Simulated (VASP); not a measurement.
A VASP calculation is set up with these files.

### KPOINTS
```
Automatic mesh
0
Gamma
8 8 8
0 0 0
```

POSCAR:
```
SiC
1
    0.0000000000     2.1800346875     2.1799637649
    2.1799855817     0.0000000000     2.1800049032
    2.1799811133     2.1800057811     0.0000000000
Si C
1 1
Direct
  0.0000000000   0.0000000000   0.0000000000
  0.2500000000   0.2500000000   0.2500000000
```

### INCAR
```
SYSTEM = SiC
PREC = Accurate
ENCUT = 520
EDIFF = 1E-6
NELM = 100
ALGO = Normal
LREAL = .FALSE.
LASPH = .TRUE.
ISMEAR = 0
SIGMA = 0.05
GGA = PE
LWAVE = .FALSE.
LCHARG = .FALSE.
ISIF = 2
```

POTCAR, in this order: Si C (PBE.64 set). Program: vasp_std.

Q: One choice in this input is risky. Which, and does it do harm here?

A: The risk: the lattice vectors carry noise near SYMPREC. Here it costs symmetry and time, but hardly touches the result: VASP finds only 4 symmetry operations instead of 24 and has to compute 95 k-points instead of 29, yet the run (PBE GGA, plane waves, VASP's PBE PAW potentials (set 64)) converges to nearly the same energy and pressure as with clean lattice vectors.
File OSZICAR:
```
       N       E                     dE             d eps       ncg     rms          rms(c)
DAV:   1     0.545071112542E+01    0.54507E+01   -0.41307E+03  1560   0.839E+02
DAV:   2    -0.165413666760E+02   -0.21992E+02   -0.21160E+02  2192   0.110E+02
DAV:   3    -0.169080155515E+02   -0.36665E+00   -0.36665E+00  1736   0.177E+01
DAV:   4    -0.169092376208E+02   -0.12221E-02   -0.12221E-02  2456   0.111E+00
DAV:   5    -0.169092380224E+02   -0.40166E-06   -0.40166E-06  1768   0.152E-02    0.880E+00
DAV:   6    -0.151180968291E+02    0.17911E+01   -0.76041E+00  1584   0.157E+01    0.387E+00
DAV:   7    -0.150645581847E+02    0.53539E-01   -0.34241E-01  2424   0.416E+00    0.178E+00
DAV:   8    -0.150568210502E+02    0.77371E-02   -0.18864E-02  1544   0.126E+00    0.164E-01
DAV:   9    -0.150571107101E+02   -0.28966E-03   -0.79609E-04  2352   0.243E-01    0.105E-01
DAV:  10    -0.150572218659E+02   -0.11116E-03   -0.21165E-04  2240   0.115E-01    0.223E-02
DAV:  11    -0.150572226550E+02   -0.78915E-06   -0.43218E-05  1832   0.406E-02    0.555E-03
DAV:  12    -0.150572228085E+02   -0.15353E-06   -0.16713E-06  1536   0.996E-03
   1 F= -.15057223E+02 E0= -.15057223E+02  d E =-.367889E-18
```

The compound is SiC in the zinc blende structure. The cell was not relaxed at this level.
